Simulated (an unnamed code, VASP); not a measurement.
# Hf9Mo4S8O18 (MoS2 on t-HfO2(111)): VASP beside the unnamed code, part 2 of 2

Aim: how closely do two programs agree when they are given the same cell, functional and k mesh? The cell is taken from a series of runs on this material, whose earlier steps may have relaxed, scaled, displaced or heated it; both programs get it as it stands.

VASP 6.6.1 and the unnamed code.

So far: The structure; VASP: single point, PBE with D3(BJ).

### 3. The unnamed code: single point, PBE with D3(BJ)

Level of this step: the unnamed code beside VASP: Kohn-Sham DFT, plane waves, PBE with D3(BJ) (unnamed code).

The unnamed code runs on its default PAW (the set named soft_2) files.

The same cell, functional, mesh and smearing now go to the unnamed code, which takes its cutoff from its data sets.

The input, input.yaml:

```yaml
crystal:
  lattice:
    - [6.36, 0.0, 0.0]
    - [0.0, 11.01584, 0.0]
    - [0.0, 0.0, 28.77547]
  atoms:
    - { symbol: O, position: [0.74795, 0.24944, 0.26046] }
    - { symbol: O, position: [0.31169, 0.08412, 0.27012] }
    - { symbol: Hf, position: [0.45206, 0.24931, 0.29161] }
    - { symbol: Hf, position: [0.94893, 0.08466, 0.29078] }
    - { symbol: O, position: [0.08476, 0.24965, 0.31246] }
    - { symbol: O, position: [0.65151, 0.08318, 0.32205] }
    - { symbol: O, position: [0.42519, 0.25053, 0.36311] }
    - { symbol: O, position: [0.9949, 0.08415, 0.37396] }
    - { symbol: Hf, position: [0.13046, 0.24938, 0.39431] }
    - { symbol: Hf, position: [0.62757, 0.08309, 0.39454] }
    - { symbol: O, position: [0.7639, 0.24964, 0.41469] }
    - { symbol: O, position: [0.33163, 0.08272, 0.42521] }
    - { symbol: O, position: [0.1031, 0.25021, 0.46693] }
    - { symbol: O, position: [0.67399, 0.08316, 0.47633] }
    - { symbol: Hf, position: [0.8076, 0.25154, 0.49723] }
    - { symbol: Hf, position: [0.30777, 0.08351, 0.49794] }
    - { symbol: O, position: [0.44491, 0.25056, 0.51789] }
    - { symbol: O, position: [0.01214, 0.0823, 0.52795] }
    - { symbol: O, position: [0.74507, 0.58387, 0.26093] }
    - { symbol: O, position: [0.31484, 0.41693, 0.27123] }
    - { symbol: Hf, position: [0.44813, 0.58447, 0.29167] }
    - { symbol: Hf, position: [0.94885, 0.41711, 0.29147] }
    - { symbol: O, position: [0.08704, 0.58471, 0.31283] }
    - { symbol: O, position: [0.65104, 0.41536, 0.32218] }
    - { symbol: O, position: [0.42538, 0.58413, 0.36361] }
    - { symbol: O, position: [0.98992, 0.41639, 0.37407] }
    - { symbol: Hf, position: [0.12941, 0.58403, 0.39428] }
    - { symbol: Hf, position: [0.62873, 0.41684, 0.3945] }
    - { symbol: O, position: [0.7653, 0.58344, 0.41469] }
    - { symbol: O, position: [0.33356, 0.41678, 0.4256] }
    - { symbol: O, position: [0.10674, 0.5835, 0.46622] }
    - { symbol: O, position: [0.67182, 0.41705, 0.47667] }
    - { symbol: Hf, position: [0.80823, 0.58337, 0.497] }
    - { symbol: Hf, position: [0.30987, 0.41626, 0.49764] }
    - { symbol: O, position: [0.44535, 0.58387, 0.5174] }
    - { symbol: O, position: [0.01296, 0.41734, 0.52774] }
    - { symbol: O, position: [0.74498, 0.9167, 0.26016] }
    - { symbol: O, position: [0.31387, 0.75077, 0.27063] }
    - { symbol: Hf, position: [0.44987, 0.91548, 0.29148] }
    - { symbol: Hf, position: [0.94678, 0.75102, 0.29164] }
    - { symbol: O, position: [0.08522, 0.91596, 0.31251] }
    - { symbol: O, position: [0.65633, 0.74831, 0.32278] }
    - { symbol: O, position: [0.42769, 0.91697, 0.36308] }
    - { symbol: O, position: [0.99446, 0.74984, 0.37357] }
    - { symbol: Hf, position: [0.12711, 0.91717, 0.39463] }
    - { symbol: Hf, position: [0.62806, 0.75047, 0.39396] }
    - { symbol: O, position: [0.76625, 0.91671, 0.41486] }
    - { symbol: O, position: [0.3328, 0.75079, 0.42547] }
    - { symbol: O, position: [0.10569, 0.91679, 0.46638] }
    - { symbol: O, position: [0.6738, 0.75021, 0.47688] }
    - { symbol: Hf, position: [0.80828, 0.91446, 0.49757] }
    - { symbol: Hf, position: [0.31221, 0.7504, 0.49718] }
    - { symbol: O, position: [0.4445, 0.91656, 0.51779] }
    - { symbol: O, position: [0.01093, 0.74953, 0.52772] }
    - { symbol: Mo, position: [0.00039, 0.99973, 0.68515] }
    - { symbol: S, position: [0.24973, 0.08423, 0.73944] }
    - { symbol: S, position: [0.25344, 0.08161, 0.63036] }
    - { symbol: Mo, position: [0.50142, 0.0023, 0.68489] }
    - { symbol: S, position: [0.75007, 0.08313, 0.73982] }
    - { symbol: S, position: [0.74955, 0.08395, 0.63048] }
    - { symbol: Mo, position: [0.248, 0.25028, 0.68515] }
    - { symbol: S, position: [0.50203, 0.33323, 0.73915] }
    - { symbol: S, position: [0.50088, 0.33355, 0.63069] }
    - { symbol: Mo, position: [0.99989, 0.50105, 0.6851] }
    - { symbol: S, position: [0.25299, 0.58434, 0.73959] }
    - { symbol: S, position: [0.24744, 0.58388, 0.63073] }
    - { symbol: Mo, position: [0.75128, 0.25095, 0.68484] }
    - { symbol: S, position: [0.0013, 0.33282, 0.74004] }
    - { symbol: S, position: [0.99791, 0.33174, 0.63001] }
    - { symbol: Mo, position: [0.4986, 0.49898, 0.68565] }
    - { symbol: S, position: [0.74949, 0.58211, 0.73975] }
    - { symbol: S, position: [0.74908, 0.58221, 0.63089] }
    - { symbol: Mo, position: [0.25098, 0.74961, 0.68546] }
    - { symbol: S, position: [0.5002, 0.8348, 0.73954] }
    - { symbol: S, position: [0.50245, 0.83343, 0.63016] }
    - { symbol: Mo, position: [0.75385, 0.7495, 0.68491] }
    - { symbol: S, position: [0.9989, 0.83315, 0.73945] }
    - { symbol: S, position: [0.00032, 0.83393, 0.63121] }
kpoints:
  mp_grid: { grid: [3, 2, 1] }
hamiltonian:
  xc: pbe
  dispersion: d3bj
scf:
  occupations: { method: fermi_dirac, width: 0.025 }
output:
  forces: true
```

Started as:

```sh
> dft run input.yaml --threads 5 --pin off --max-ram 76800MiB --backend cuda --events-out ev --progress --plain --runs-dir out
```

Numbers of over 12 decimals in the logs are rounded to 6 here.

Output:

```text
Engine: dft, x86_64-unknown-linux-gnu
Pseudopotentials: kind: paw
Pseudopotential: O, paw, valence charge 6, recommended cutoff 420 eV (normal), O.paw
Pseudopotential: Hf, paw, valence charge 26, recommended cutoff 420 eV (normal), Hf.paw
Pseudopotential: Mo, paw, valence charge 14, recommended cutoff 420 eV (normal), Mo.paw
Pseudopotential: S, paw, valence charge 6, recommended cutoff 420 eV (normal), S.paw
Functional definition: PBE
  parameter kappa = 0.804
  parameter beta = 0.066725
  exchange = pbe_x(kappa = kappa, mu = beta*pi^2/3)
  correlation = pbe_c(beta = beta)
device memory: the entry about to start is reckoned to put 27.1 GiB on a device that reports 78.5 GiB free
GPU FFT provider: cuFFT
GPU libraries: cuBLAS 13.8.2, cuFFT 12.4.0, cuSOLVER 12.3.4
Crystal: 78 atoms, lattice volume = 2016.031 Å³
Basis set: ecut = 420 eV, 39505 PW (Γ), exchange–correlation on 90×150×400 points (8 copies of the dense FFT grid, shifted against one another)
Bands: 524, of which v1, the nominal top of the filled ones, is band 446 counted from 1 (445 counted from 0)
Symmetry: 1 space group operations
Space group: P1 (ITA 1), of the structure as read, at distance tolerance 1.3e-4 Å
k-points: 4 of 6 (time reversal used)
Non-local potential: O, projectors of the file, l = 0: 2, l = 1: 2, l = 2: 1
Non-local potential: Hf, projectors of the file, l = 0: 3, l = 1: 2, l = 2: 2, l = 3: 3
Non-local potential: Mo, projectors of the file, l = 0: 3, l = 1: 2, l = 2: 2, l = 3: 1
Non-local potential: S, projectors of the file, l = 0: 2, l = 1: 2, l = 2: 2
PAW form: soft (Blöchl's): semilocal exchange-correlation on the pseudo side does not see the compensation charge
PAW one-centre angular grid: O, 110 points (default); XC on 64 Gauss nodes
PAW one-centre angular grid: Hf, 590 points (default); XC on 64 Gauss nodes
PAW one-centre angular grid: Mo, 590 points (default); XC on 64 Gauss nodes
PAW one-centre angular grid: S, 110 points (default); XC on 64 Gauss nodes
Initial density: superposition of atomic densities (neutral atoms: chi_scale 0, normalization atom), corrected by the library's trained network
Initial wavefunctions: pseudopotential atomic-orbital guess
GPU buffer pool allocated for 675000 grid points (all kernels)
GPU transforms: local potential and band sums: pruned to the plane-wave sphere, on 45×75×200
Functional: x = pbe(κ = 0.804, μ = 0.219515), c = pbe(β = 0.066725)
SCF iter   1: F=—  HF=-357616.562993 eV  |F-HF|=—  |Δ(HF+E_count)|=         —  Δρ=3.95e-3  dr2=5.14e-1  ethr=1.77e-3  ⟨swp⟩=8.0  Hψ=8683  notcnv=0  defer=2
preconditioner: auto → Resta (q_TF=auto, 2.382 Å⁻¹)  ε∞=3.4  [insulator: Δε(μ)=1.670 eV  Ē_g=15.004 eV  σ=0.025 eV  W_gap=1.00  n_scr=476 (ndim 8)  ℏωp=23.3 eV  f_vac=0.455  D(μ)=0.00/eV (n_scr^D=0)  ε∞_Penn≈3.4  vacuum switching on, ρ_ref=1.6e-2 e/Å³]
SCF iter   2: F=—  HF=-357616.553563 eV  |F-HF|=—  |Δ(HF+E_count)|=   9.43e-3  Δρ=2.25e-3  dr2=1.80e-1  ethr=5.76e-5  ⟨swp⟩=3.0  Hψ=3798  notcnv=0  defer=277
SCF iter   3: F=—  HF=-357616.552236 eV  |F-HF|=—  |Δ(HF+E_count)|=   1.33e-3  Δρ=1.26e-3  dr2=6.18e-2  ethr=2.01e-5  ⟨swp⟩=3.0  Hψ=3113  notcnv=0  defer=249
automatic band count: iteration 3 solves 517 bands in place of 524: the levels show a gap, and the empty bands left out lie too high to hold charge; the band table lists the bands solved (type scf.n_extra_bands for more)
SCF iter   4: F=—  HF=-357616.556304 eV  |F-HF|=—  |Δ(HF+E_count)|=   4.07e-3  Δρ=7.31e-4  dr2=1.83e-2  ethr=6.93e-6  ⟨swp⟩=3.0  Hψ=2541  notcnv=0  defer=249
SCF iter   5: F=—  HF=-357616.548355 eV  |F-HF|=—  |Δ(HF+E_count)|=   7.95e-3  Δρ=3.09e-4  dr2=4.06e-3  ethr=2.05e-6  ⟨swp⟩=2.0  Hψ=3628  notcnv=0  defer=249
SCF iter   6: F=—  HF=-357616.551549 eV  |F-HF|=—  |Δ(HF+E_count)|=   3.19e-3  Δρ=1.38e-4  dr2=5.94e-4  ethr=4.55e-7  ⟨swp⟩=2.0  Hψ=2463  notcnv=0  defer=249
SCF iter   7: F=—  HF=-357616.548360 eV  |F-HF|=—  |Δ(HF+E_count)|=   3.19e-3  Δρ=6.43e-5  dr2=7.95e-5  ethr=6.66e-8  ⟨swp⟩=2.0  Hψ=3067  notcnv=0  defer=249
SCF iter   8: F=—  HF=-357616.552738 eV  |F-HF|=—  |Δ(HF+E_count)|=   4.38e-3  Δρ=3.60e-5  dr2=3.81e-5  ethr=8.91e-9  ⟨swp⟩=3.0  Hψ=3978  notcnv=0  defer=249
SCF iter   9: F=—  HF=-357616.552744 eV  |F-HF|=—  |Δ(HF+E_count)|=   5.99e-6  Δρ=1.46e-5  dr2=7.41e-6  ethr=4.27e-9  ⟨swp⟩=2.2  Hψ=3068  notcnv=0  defer=249
SCF iter  10: F=—  HF=-357616.552745 eV  |F-HF|=—  |Δ(HF+E_count)|=   8.20e-7  Δρ=7.51e-6  dr2=1.46e-6  ethr=8.31e-10  ⟨swp⟩=2.8  Hψ=3165  notcnv=0  defer=249
SCF iter  11: F=—  HF=-357616.552746 eV  |F-HF|=—  |Δ(HF+E_count)|=   5.42e-7  Δρ=3.75e-6  dr2=3.42e-7  ethr=1.63e-10  ⟨swp⟩=2.0  Hψ=2463  notcnv=0  defer=249
SCF iter  12: F=—  HF=-357616.552746 eV  |F-HF|=—  |Δ(HF+E_count)|=   2.33e-7  Δρ=2.53e-6  dr2=3.68e-7  ethr=1.12e-11  ⟨swp⟩=4.8  Hψ=7301  notcnv=0
SCF iter  13: F=-357616.552746 eV  HF=-357616.552746 eV  |F-HF|=1.87e-8  |Δ(HF+E_count)|=   2.68e-9  Δρ=1.12e-6  dr2=4.24e-8  ethr=1.12e-11  ⟨swp⟩=2.0  Hψ=6331  notcnv=0
SCF 1 converged in 13 iterations: F = -357616.552746 eV  dr2 = 4.24e-8
  greatest PAW one-centre occupation: 0.999 electrons in one spin orbital (limit 2), on the Hf atom at site 44 (counted from 0), in its partial waves of l = 0
SCF converged after 13 iterations
Free energy (F): -357616.552746 eV
Harris-Foulkes:  -357616.552746 eV  (|F-HF|=1.87e-8)
Internal energy: -357616.552746 eV  (E = F + TS)
E sigma→0 (E₀):  -357616.552746 eV
Fermi energy:    4.892005 eV
--- Per-component energies (eV) ---
  E_band       = -10022.694687
  E_kinetic    = 19019.783793
  E_local      = -1417129.070395  (includes V_loc(G=0)·N_el)
  E_nonlocal   = -19069.714496
  E_hartree    = 697667.516032
  E_xc         = -11049.814416
  E_vxc        = -11374.467507  (∫ρ·V_xc dr)
  E_paw        = -165561.380264  (= ΣΔE_a)
  E_vpaw       = 23195.703764  (= ΣTr[D̂ρ^β])
  E_aug_tail   = 0.089080  (compensation charges beyond the density's cutoff)
  E_ewald      = 538524.380257
  E_disp       = -18.342337  (pairwise vdW)
  E_smearing   = -0.000000  (= −TS)
  E_closure    = -0.000000  (closes the sum)
  Σ components = -357616.552746   (vs F -357616.552746, Δ=0.00e0)
--- Forces (eV/Å), atoms counted from 1 ---
  atom   1  O      0.42922620    -0.04431497     0.10226371
  atom   2  O     -0.51789941    -0.19140961    -0.13561280
  atom   3  Hf     0.75932177     0.05131916     0.00528879
  atom   4  Hf    -0.73941172    -0.04990102     1.19719734
  atom   5  O     -0.36268815     0.13327713    -0.13619704
  atom   6  O      0.47920769     0.07748436     0.54366524
  atom   7  O      0.01760632    -0.07772804     0.21387783
  atom   8  O     -0.04740311    -0.13138524    -0.38997029
  atom   9  Hf    -0.23334168     0.12463032     0.04279653
  atom  10  Hf     0.15831966     0.00899982     0.04526771
  atom  11  O     -0.13173450     0.08703032     0.45117892
  atom  12  O     -0.00269826     0.09409166     0.15330148
  atom  13  O     -0.18812469    -0.02223006    -0.68204827
  atom  14  O      0.31365831     0.01485444     0.18167698
  atom  15  Hf     0.80189740    -0.30032313    -1.06684032
  atom  16  Hf    -0.94417520    -0.03634881    -0.32328799
  atom  17  O      0.54255055    -0.12640206     0.26629068
  atom  18  O     -0.24684327     0.00680383     0.00303554
  atom  19  O      0.42886555    -0.05843868     0.11250277
  atom  20  O     -0.69395690     0.01691807    -0.29918762
  atom  21  Hf     0.92213018    -0.24171965     0.08155193
  atom  22  Hf    -0.78859266     0.03861230     1.27048479
  atom  23  O     -0.48269797    -0.19273305    -0.30983485
  atom  24  O      0.52040915     0.06988591     0.54173133
[...]
atom  71  S      0.07076720     0.15162825    -0.18711231
  atom  72  S      0.00452460     0.04826142    -0.02164276
  atom  73  Mo     0.02207578     0.30254218    -0.33052208
  atom  74  S      0.16949737    -0.06764517    -0.31702306
  atom  75  S     -0.01760898    -0.03015448     0.44919727
  atom  76  Mo    -0.61804174     0.06713123     0.15748441
  atom  77  S      0.16644962     0.00038225    -0.00399230
  atom  78  S      0.14078060    -0.02627589    -0.04788067
  max |Σ_I F_I| component: 1.01e-4 eV/Å
```

Wall time 6.1 s (1 × NVIDIA H100 80GB HBM3 with 5 threads of AMD EPYC 7R13 (Zen 3), shared host); peak memory 1.5 GiB.

The column dr2 measures how far the density is from self-consistency, as an energy; F and HF (Harris–Foulkes) agree once it is small.

### 4. Comparison

Known differences besides the potentials themselves: the data sets hold 892 valence electrons in the unnamed code (on its default PAW (the set named soft_2) files) and 604 in VASP; the cutoff is 420 eV in the unnamed code and 520 eV in VASP (PREC = Accurate, projectors in real space). Total energies have different zeros and are not compared.

Compared:

```csv
quantity,unnamed code,VASP,difference
gap on the k mesh (eV),1.624,1.637,-0.013
```

Forces on 7 of the 78 atoms, those with the largest forces and the largest differences (eV/Å; atoms numbered as in POSCAR):

```
atom         unnamed x, y, z            VASP x, y, z
Hf38   -0.739, -0.050, 1.197   -0.757, -0.037, 1.363
Hf41   0.802, -0.300, -1.067   0.821, -0.293, -1.237
Hf44    -0.789, 0.039, 1.270    -0.808, 0.033, 1.438
Hf47    1.051, 0.027, -0.819    1.064, 0.029, -0.985
Hf50   -0.495, -0.056, 0.985   -0.519, -0.055, 1.163
Hf53    0.990, 0.362, -1.013    1.007, 0.350, -1.182
Hf54  -1.235, -0.086, -0.132  -1.240, -0.085, -0.238
```

The forces differ by 41 meV/Å r.m.s., which is 11.2 % of the r.m.s. force of 0.371 eV/Å (both taken over all components). A gap on the mesh is an upper bound, since the band edges may lie between its points; neither run holds spin-orbit coupling, which can move the band edges of a compound of Hf. Where the cell holds vacuum, a pressure given here is an average over it and none of the material.

### 5. Results

* r.m.s. force difference (single point, PBE with D3(BJ)): 11 % of the r.m.s. force

**Reading.** The r.m.s. force difference is 11 % of the r.m.s. force (single point, PBE with D3(BJ)), beyond the 3 % picked in this series as the mark of a large difference. The data sets hold unlike numbers of valence electrons (892 in the unnamed code and 604 in VASP), so part of the differences may come from the potentials. What causes the difference of the single point, PBE with D3(BJ) pair stays open here. How closely two codes agree says nothing of how well the functional describes the real material.

[Lines on the potential files, build, host, timing and source positions are cut from VASP's logs without a mark.]

[Logs are printed without paths, hosts, clocks, repeated set-up lines and the standing remarks that a program may print on its own settings, such as how far it seeks lower states.]

[Hosts, paths, dates, database ids (printed as entryN), source tags and the programs' standing remarks are cut or masked in the printed files.]

[VASP runs that did not converge can be left out without a line of their own.]
